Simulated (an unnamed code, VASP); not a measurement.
# WS2: VASP beside the unnamed code

Aim: how closely do two programs agree when they are given the same cell, functional and k mesh? The cell is taken from a series of runs on this material, whose earlier steps may have relaxed, scaled, displaced or heated it; both programs get it as it stands.

Program: the unnamed code. Level of theory: plane waves, with VASP 6.6.1 beside it; PBEsol. Results are calculated unless marked as measured.

### 1. The structure

The cell holds 3 atoms: 1 W and 2 S. Cell: a = 3.145 Å, b = 3.145 Å, c = 29.504 Å, α = 90.0°, β = 90.0°, γ = 120.0°. It derives from WS2. Vacuum lies along c.

As a file:

```xyz
3
Lattice="3.1453 0.0000 0.0000 -1.5726 2.7239 0.0000 0.0000 0.0000 29.5040" Properties=species:S:1:pos:R:3
W     0.0000    0.0000   10.0000
S     0.0000    1.8159   11.5900
S     1.5726    0.9080    8.4100
```

### 2. VASP: zone-centre phonons, PBEsol

Second derivatives magnify differences that forces hide, and they need a tight electronic threshold.

Lines of VASP's logs that name or quote its potential files are left out.

Contents of INCAR:

```
SYSTEM = WS2
PREC = Accurate
ENCUT = 600
EDIFF = 1E-08
NELM = 120
ISMEAR = 1
SIGMA = 0.2
LREAL = .FALSE.
ALGO = Normal
GGA = PS
NBANDS = 15
LASPH = .TRUE.
LORBIT = 11
LWAVE = .FALSE.
LCHARG = .FALSE.
ISIF = 2
IBRION = 8
GGA_COMPAT = .FALSE.
NELMDL = -8
KPAR = 2
```

Contents of POSCAR:

```
WS2
1.0
    3.1452997703      0.0000000000      0.0000000000
   -1.5726498852      2.7239095036      0.0000000000
    0.0000000000      0.0000000000     29.5040000000
W S
1 2
Direct
    0.0000000000      0.0000000000      0.3389370933
    0.3333333333      0.6666666667      0.3928286321
    0.6666666667      0.3333333333      0.2850455546
```

Contents of KPOINTS:

```
Automatic mesh
0
Gamma
18 18 1
0 0 0
```

PAW data sets: W and S (PBE family, release 64).

Launch:

```bash
$ mpirun -np 2 vasp_std
```

Numbers of over 12 decimals in the logs are rounded to 6 here.

Output:

```text
[banner, memory and clock lines left out]
running    2 mpi-ranks, on    1 nodes
 distrk:  each k-point on    1 cores,    2 groups
 distr:  one band on    1 cores,    1 groups

 POSCAR found type information on POSCAR W S
 POSCAR found :  2 types and       3 ions
|                                                                             |
|               ----> ADVICE to this user running VASP <----                  |
|                                                                             |
|     You enforced a specific xc type in the INCAR file but a different       |
|     [... a line on the potential file left out ...]
|     I HOPE YOU KNOW WHAT YOU ARE DOING!                                     |
|                                                                             |

 LDA part: xc-table for (Slater+PW92), standard interpolation
 POSCAR, INCAR and KPOINTS ok, starting setup
 FFT: planning ... GRIDC
 FFT: planning ... GRID_SOFT
 FFT: planning ... GRID
 WAVECAR not read
 entering main loop
       N       E                     dE             d eps       ncg     rms          rms(c)
DAV:   1     0.143687543569E+03    0.14369E+03   -0.61402E+03  1110   0.949E+02
DAV:   2    -0.663675689573E+01   -0.15032E+03   -0.13998E+03  1887   0.170E+02
DAV:   3    -0.254109525669E+02   -0.18774E+02   -0.18570E+02  1537   0.739E+01
DAV:   4    -0.258186623531E+02   -0.40771E+00   -0.40354E+00  1557   0.135E+01
DAV:   5    -0.258277226781E+02   -0.90603E-02   -0.90565E-02  1506   0.196E+00
DAV:   6    -0.258280683279E+02   -0.34565E-03   -0.34563E-03  1596   0.383E-01
DAV:   7    -0.258280812939E+02   -0.12966E-04   -0.12965E-04  1571   0.695E-02
DAV:   8    -0.258280818640E+02   -0.57007E-06   -0.57036E-06  1618   0.140E-02    0.278E+01
DAV:   9    -0.246818596094E+02    0.11462E+01   -0.35951E+00  1693   0.138E+01    0.124E+01
DAV:  10    -0.245893199525E+02    0.92540E-01   -0.20396E+00  1415   0.110E+01    0.665E+00
DAV:  11    -0.243994242092E+02    0.18990E+00   -0.33213E-01  1401   0.502E+00    0.102E+00
DAV:  12    -0.244001339741E+02   -0.70976E-03   -0.57978E-02  1539   0.161E+00    0.421E-01
DAV:  13    -0.243979458544E+02    0.21881E-02   -0.81116E-03  1483   0.685E-01    0.194E-01
DAV:  14    -0.243978831669E+02    0.62687E-04   -0.80072E-04  1460   0.224E-01    0.719E-02
[...]
DAV:  24    -0.243981000522E+02   -0.51633E-05   -0.20242E-07  1400   0.131E-03    0.442E-04
DAV:  25    -0.243981012849E+02   -0.12326E-05   -0.13888E-08  1336   0.521E-04    0.183E-04
DAV:  26    -0.243981024752E+02   -0.11903E-05   -0.24631E-08  1178   0.464E-04    0.229E-04
DAV:  27    -0.243981026381E+02   -0.16291E-06   -0.70187E-10  1305   0.197E-04    0.960E-05
DAV:  28    -0.243981027068E+02   -0.68706E-07    0.36832E-10  1087   0.115E-04    0.877E-05
DAV:  29    -0.243981027363E+02   -0.29466E-07    0.67696E-10  1150   0.563E-05    0.339E-05
DAV:  30    -0.243981027543E+02   -0.18034E-07    0.66970E-10   947   0.534E-05    0.163E-05
DAV:  31    -0.243981027561E+02   -0.17767E-08    0.78915E-10   996   0.313E-05
   1 F= -.24398103E+02 E0= -.24399037E+02  d E =0.280420E-02
 Linear response reoptimize wavefunctions to high precision
DAV:   1    -0.243981027558E+02    0.33970E-09    0.80358E-10  1003   0.877E-06
DAV:   2    -0.243981027558E+02   -0.22737E-10    0.80391E-10  1045   0.398E-06
 Linear response DOF=           4
 Linear response progress:
  Degree of freedom:   1/  4
       N       E                     dE             d eps       ncg     rms          rms(c)
RMM:   1    -0.112500548507E+00   -0.11250E+00   -0.98775E-02  5163   0.182E+00
RMM:   2    -0.109415491064E+00    0.30851E-02   -0.34291E-03  4381   0.380E-01    0.135E-01
RMM:   3    -0.108984950012E+00    0.43054E-03   -0.29956E-04  4422   0.939E-02    0.761E-02
RMM:   4    -0.108877372591E+00    0.10758E-03   -0.27999E-04  4357   0.101E-01    0.110E-02
RMM:   5    -0.108895830253E+00   -0.18458E-04   -0.49260E-06  4828   0.150E-02    0.327E-03
RMM:   6    -0.108903115441E+00   -0.72852E-05   -0.17137E-07  4756   0.319E-03    0.955E-04
RMM:   7    -0.108903891350E+00   -0.77591E-06   -0.98397E-08  4937   0.104E-03    0.411E-04
RMM:   8    -0.108903685055E+00    0.20630E-06    0.22109E-07  4925   0.659E-04    0.100E-04
RMM:   9    -0.108903532406E+00    0.15265E-06    0.21959E-07  4981   0.208E-04    0.522E-05
RMM:  10    -0.108903372338E+00    0.16007E-06    0.38881E-08  4932   0.740E-05    0.951E-06
RMM:  11    -0.108903373021E+00   -0.68246E-09    0.23801E-08  5210   0.188E-05    0.379E-06
 first order change of Fermi-energy  -0.50425E-04
 force on displaced ion       1 direction 1 :  -9.150   0.000   0.000
 Linear response progress:
  Degree of freedom:   2/  4
       N       E                     dE             d eps       ncg     rms          rms(c)
RMM:   1    -0.168665137713E+00   -0.16867E+00   -0.12017E-01  2443   0.203E+00
RMM:   2    -0.156782455585E+00    0.11883E-01   -0.72138E-03  1752   0.578E-01    0.214E-01
RMM:   3    -0.156027520206E+00    0.75494E-03   -0.62179E-04  1888   0.145E-01    0.124E-01
RMM:   4    -0.155922955121E+00    0.10457E-03   -0.53201E-04  1846   0.125E-01    0.366E-02
RMM:   5    -0.156006087959E+00   -0.83133E-04   -0.28995E-05  1922   0.301E-02    0.179E-02
RMM:   6    -0.156067179685E+00   -0.61092E-04   -0.73780E-06  1902   0.146E-02    0.590E-03
RMM:   7    -0.156050461916E+00    0.16718E-04   -0.54222E-07  1911   0.472E-03    0.223E-03
RMM:   8    -0.156051280070E+00   -0.81815E-06   -0.24581E-08  1985   0.963E-04    0.118E-03
RMM:   9    -0.156051137319E+00    0.14275E-06   -0.19241E-08  1932   0.686E-04    0.211E-04
RMM:  10    -0.156050602686E+00    0.53463E-06   -0.48037E-09  1985   0.195E-04    0.947E-05
RMM:  11    -0.156050471053E+00    0.13163E-06   -0.17564E-08  1915   0.212E-04    0.530E-05
RMM:  12    -0.156050395669E+00    0.75385E-07   -0.74984E-08  2045   0.105E-04    0.302E-05
RMM:  13    -0.156050476880E+00   -0.81212E-07   -0.12943E-07  2078   0.163E-04    0.244E-05
RMM:  14    -0.156050425935E+00    0.50946E-07   -0.17336E-07  2103   0.453E-05    0.963E-06
RMM:  15    -0.156050422157E+00    0.37777E-08   -0.43183E-08  2148   0.498E-05    0.501E-06
 first order change of Fermi-energy  -0.24811E-02
 force on displaced ion       1 direction 3 :   0.000   0.000 -25.992
 Linear response progress:
  Degree of freedom:   3/  4
       N       E                     dE             d eps       ncg     rms          rms(c)
RMM:   1    -0.927801678519E-01   -0.92780E-01    0.34836E-03 11746   0.207E+00
RMM:   2    -0.920256204094E-01    0.75455E-03   -0.23441E-03  8092   0.381E-01    0.125E-01
RMM:   3    -0.922748693890E-01   -0.24925E-03   -0.16679E-04  7990   0.749E-02    0.703E-02
RMM:   4    -0.925929004874E-01   -0.31803E-03   -0.96759E-05  8288   0.517E-02    0.135E-02
RMM:   5    -0.925307011078E-01    0.62199E-04   -0.50926E-06  8813   0.128E-02    0.474E-03
RMM:   6    -0.925131925915E-01    0.17509E-04   -0.75607E-08  8925   0.335E-03    0.263E-03
RMM:   7    -0.925227411309E-01   -0.95485E-05    0.15902E-08  8801   0.134E-03    0.682E-04
RMM:   8    -0.925226715304E-01    0.69600E-07    0.65708E-07  9178   0.347E-04    0.267E-04
RMM:   9    -0.925223618114E-01    0.30972E-06    0.13996E-07  9176   0.782E-05    0.166E-04
RMM:  10    -0.925218387393E-01    0.52307E-06    0.36560E-09  8783   0.683E-05    0.284E-05
RMM:  11    -0.925219129143E-01   -0.74175E-07   -0.10193E-08  9256   0.182E-05    0.548E-06
RMM:  12    -0.925219150930E-01   -0.21787E-08    0.31176E-08  9091   0.627E-06    0.216E-06
 first order change of Fermi-energy   0.15570E-03
 force on displaced ion       2 direction 1 :  -6.850   0.012  -0.003
 Linear response progress:
  Degree of freedom:   4/  4
       N       E                     dE             d eps       ncg     rms          rms(c)
RMM:   1    -0.162021560361E+00   -0.16202E+00    0.22021E-02  2647   0.218E+00
RMM:   2    -0.158882578385E+00    0.31390E-02   -0.35147E-03  1798   0.444E-01    0.358E-01
RMM:   3    -0.158862343775E+00    0.20235E-04   -0.42373E-04  1884   0.125E-01    0.251E-01
RMM:   4    -0.159153140243E+00   -0.29080E-03   -0.38431E-04  1849   0.932E-02    0.613E-02
RMM:   5    -0.159051610138E+00    0.10153E-03   -0.17290E-04  1843   0.641E-02    0.234E-02
RMM:   6    -0.159030246349E+00    0.21364E-04   -0.62916E-06  1925   0.150E-02    0.548E-03
RMM:   7    -0.159025287401E+00    0.49589E-05   -0.30213E-07  1987   0.318E-03    0.343E-03
RMM:   8    -0.159027105956E+00   -0.18186E-05   -0.29197E-08  1989   0.816E-04    0.213E-03
RMM:   9    -0.159031191212E+00   -0.40853E-05   -0.25949E-08  1952   0.824E-04    0.241E-04
RMM:  10    -0.159030909710E+00    0.28150E-06    0.13705E-08  1998   0.228E-04    0.195E-04
RMM:  11    -0.159031142763E+00   -0.23305E-06    0.40160E-08  2006   0.168E-04    0.564E-05
RMM:  12    -0.159031442956E+00   -0.30019E-06    0.52705E-08  1994   0.515E-05    0.301E-05
RMM:  13    -0.159032345468E+00   -0.90251E-06    0.35846E-08  2093   0.138E-04    0.214E-05
RMM:  14    -0.159032477947E+00   -0.13248E-06   -0.18609E-07  2120   0.350E-05    0.166E-05
RMM:  15    -0.159032709119E+00   -0.23117E-06   -0.45554E-09  2119   0.514E-05    0.121E-05
RMM:  16    -0.159032716052E+00   -0.69334E-08    0.53246E-08  2138   0.195E-05    0.505E-06
 first order change of Fermi-energy  -0.49246E+00
 force on displaced ion       2 direction 3 :   0.000  -0.000 -14.810
 Linear response finished
```

OUTCAR, selected parts (step 2):

```text
ion  position               nearest neighbor table
   1  0.000  0.000  0.339-   3 2.41   3 2.41   3 2.41   2 2.41   2 2.41   2 2.41
   2  0.333  0.667  0.393-   1 2.41   1 2.41   1 2.41
   3  0.667  0.333  0.285-   1 2.41   1 2.41   1 2.41

  LATTYP: Found a hexagonal cell.
 ALAT       =     3.1452997703
 C/A-ratio  =     9.3803459621

 Subroutine GETGRP returns: Found 12 space group operations
 (whereof  6 operations were pure point group operations)

The static configuration has the point symmetry C_3v.
 The point group associated with its full space group is D_3d.

 Found     37 irreducible k-points:

   k-points           NKPTS =     37   k-points in BZ     NKDIM =     37   number of bands    NBANDS=     15

   dimension x,y,z NGX =    28 NGY =   28 NGZ =  240
   dimension x,y,z NGXF=    56 NGYF=   56 NGZF=  480

   ENCUT  =  600.0 eV  44.10 Ry    6.64 a.u.   6.28  6.28 58.93*2*pi/ulx,y,z

   NELECT =      18.0000    total number of electrons

 k-points in reciprocal lattice and weights: Automatic mesh
   0.00000000  0.00000000  0.00000000       0.003
   0.05555556 -0.00000000  0.00000000       0.019
   0.11111111 -0.00000000  0.00000000       0.019
   0.16666667  0.00000000  0.00000000       0.019
   0.22222222 -0.00000000  0.00000000       0.019
   0.27777778  0.00000000  0.00000000       0.019
   0.33333333 -0.00000000  0.00000000       0.019
   0.38888889 -0.00000000  0.00000000       0.019
   0.44444444 -0.00000000  0.00000000       0.019
[...]
0.33333333  0.27777778  0.00000000       0.037
   0.33333333  0.33333333  0.00000000       0.006

 average (electrostatic) potential at core
       1 -48.7251       2 -94.7731       3 -94.7731

  Total       -0.1756269     -0.1756269     -0.0666396      0.0000000      0.0000000     -0.0000000
  in kB       -1.1131816     -1.1131816     -0.4223836      0.0000000      0.0000000     -0.0000000
  external PRESSURE =      -0.8829156 kB  Pullay stress =       0.0000000 kB

  energy-cutoff  :      600.00
  volume of cell :      252.78
      direct lattice vectors                 reciprocal lattice vectors
     3.145299770  0.000000000  0.000000000     0.317934719  0.183559696  0.000000000
    -1.572649885  2.723909504  0.000000000     0.000000000  0.367119392  0.000000000
     0.000000000  0.000000000 29.504000000     0.000000000  0.000000000  0.033893709

 POSITION                                       TOTAL-FORCE (eV/Angst)
 -----------------------------------------------------------------------------------
      0.00000      0.00000     10.00000        -0.000000      0.000000      0.000000
     -0.00000      1.81594     11.59002        -0.000000      0.000000     -0.018490
      1.57265      0.90797      8.40998         0.000000     -0.000000      0.018490
 -----------------------------------------------------------------------------------
    total drift:                                0.000000     -0.000000     -0.000014

 Eigenvectors and eigenvalues of the dynamical matrix
 ----------------------------------------------------

   1 f  =   11.552480 THz    72.586375 2PiTHz  385.349264 cm-1    47.777198 meV
             X         Y         Z           dx          dy          dz
      0.000000  0.000000 10.000000     0.000000   -0.000000   -0.508818
     -0.000000  1.815940 11.590016     0.000000   -0.000000    0.608730
      1.572650  0.907970  8.409984    -0.000000    0.000000    0.608730

   2 f  =   11.262637 THz    70.765233 2PiTHz  375.681119 cm-1    46.578501 meV
             X         Y         Z           dx          dy          dz
      0.000000  0.000000 10.000000     0.000000   -0.000000    0.000000
     -0.000000  1.815940 11.590016     0.000000   -0.000000    0.707107
      1.572650  0.907970  8.409984    -0.000000    0.000000   -0.707107

   3 f  =    8.333359 THz    52.360040 2PiTHz  277.970942 cm-1    34.463989 meV
             X         Y         Z           dx          dy          dz
      0.000000  0.000000 10.000000     0.000000   -0.000000   -0.000000
     -0.000000  1.815940 11.590016    -0.485603    0.513994    0.000000
      1.572650  0.907970  8.409984     0.485603   -0.513994    0.000000

   4 f  =    8.333359 THz    52.360040 2PiTHz  277.970942 cm-1    34.463989 meV
             X         Y         Z           dx          dy          dz
      0.000000  0.000000 10.000000    -0.000000    0.000000   -0.000000
     -0.000000  1.815940 11.590016     0.513994    0.485603   -0.000000
      1.572650  0.907970  8.409984    -0.513994   -0.485603    0.000000

   5 f  =    6.865332 THz    43.136156 2PiTHz  229.002840 cm-1    28.392721 meV
             X         Y         Z           dx          dy          dz
      0.000000  0.000000 10.000000    -0.348870    0.369255   -0.000000
     -0.000000  1.815940 11.590016     0.418286   -0.442726    0.000000
      1.572650  0.907970  8.409984     0.418286   -0.442726    0.000000

   6 f  =    6.865332 THz    43.136156 2PiTHz  229.002840 cm-1    28.392721 meV
             X         Y         Z           dx          dy          dz
      0.000000  0.000000 10.000000     0.369255    0.348870    0.000000
     -0.000000  1.815940 11.590016    -0.442726   -0.418286   -0.000000
      1.572650  0.907970  8.409984    -0.442726   -0.418286    0.000000

   7 f/i=    0.003701 THz     0.023252 2PiTHz    0.123439 cm-1     0.015304 meV
             X         Y         Z           dx          dy          dz
      0.000000  0.000000 10.000000    -0.000000   -0.000000    0.860874
     -0.000000  1.815940 11.590016    -0.000000   -0.000000    0.359789
      1.572650  0.907970  8.409984    -0.000000   -0.000000    0.359789

   8 f/i=    0.004360 THz     0.027396 2PiTHz    0.145441 cm-1     0.018032 meV
             X         Y         Z           dx          dy          dz
      0.000000  0.000000 10.000000    -0.304097   -0.805894   -0.000000
     -0.000000  1.815940 11.590016    -0.126816   -0.336077   -0.000000
      1.572650  0.907970  8.409984    -0.126816   -0.336077   -0.000000

   9 f/i=    0.004360 THz     0.027396 2PiTHz    0.145441 cm-1     0.018032 meV
             X         Y         Z           dx          dy          dz
      0.000000  0.000000 10.000000    -0.805894    0.304097    0.000000
     -0.000000  1.815940 11.590016    -0.336077    0.126816    0.000000
      1.572650  0.907970  8.409984    -0.336077    0.126816    0.000000

 ELASTIC MODULI CONTR FROM IONIC RELAXATION (kBar)
 Direction    XX          YY          ZZ          XY          YZ          ZX
 --------------------------------------------------------------------------------
 XX        -235.8926   -117.7509   -307.5394      0.0000    132.8049     -0.0000
 YY        -117.7509   -235.8926   -307.5394      0.0000   -132.8049      0.0000
 ZZ        -307.5394   -307.5394   -534.8917      0.0000      0.0000     -0.0000
 XY           0.0000      0.0000      0.0000    -59.0708      0.0000    123.3208
 YZ         132.8049   -132.8049      0.0000      0.0000   -298.5762      0.0000
 ZX          -0.0000      0.0000     -0.0000    123.3208      0.0000   -257.4540
 --------------------------------------------------------------------------------
```

(Part 1 of 2 ends here.)

[Lines on the potential files, build, host, timing and source positions are cut from VASP's logs without a mark.]

[Logs are printed without paths, hosts, clocks, repeated set-up lines and the standing remarks that a program may print on its own settings, such as how far it seeks lower states.]

[Hosts, paths, dates, database ids (printed as entryN), source tags and the programs' standing remarks are cut or masked in the printed files.]

[VASP runs that did not converge can be left out without a line of their own.]
